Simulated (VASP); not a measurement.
A convergence study with VASP on Ti (space group no. 194 when undisturbed): a few settings are varied, all else stays as given below, so the limit is that of these other settings. One atom is moved off its site, so that forces are finite.

```yaml
crystal:
  lattice:
    - [1.46762, -2.54200, 0.00000]
    - [1.46762, 2.54200, 0.00000]
    - [0.00000, 0.00000, 4.65660]
  atoms:
    - { symbol: Ti, position: [0.33333, 0.66667, 0.26074] }
    - { symbol: Ti, position: [0.66667, 0.33333, 0.75000] }
```

All values below come from LDA (Ceperley-Alder, Perdew-Zunger), VASP's LDA PAW potentials (set 64) (plane waves; VASP). The last row used: 300 eV cut-off, 21×21×12 Γ-centred mesh, first-order Methfessel-Paxton smearing of 0.010 eV, potentials Ti_sv.

```
setting       E (eV/atom)  pressure (GPa)  largest force (eV/Å)  irreducible k-points
------------  -----------  --------------  --------------------  --------------------
SIGMA = 1.0       -8.4672           -8.38                 0.179                   521
SIGMA = 0.5       -8.4947           -8.63                 0.134                   521
SIGMA = 0.3       -8.4958           -8.48                 0.127                   521
SIGMA = 0.2       -8.4959           -8.43                 0.122                   521
SIGMA = 0.1       -8.4962           -8.42                     …                   521
SIGMA = 0.05      -8.4962           -8.42                 0.122                   521
SIGMA = 0.02      -8.4962           -8.41                 0.118                   521
SIGMA = 0.01      -8.4962           -8.41                 0.118                   521
```

Problem. Fill in the missing entry.

Solution. 
- SIGMA = 0.1, largest force (eV/Å): 0.123

VASP warned of too few bands at SIGMA = 1.0 and SIGMA = 0.5, so these two rows mix the effect of the smearing with that of missing bands.

Left out are rungs that failed or repeat a setting and relaxations that didn't move; long series are thinned to 24 rows.

The structure is a typed Ti crystal (space group no. 194). The cell was not relaxed at this level, it is distorted from the ideal structure.
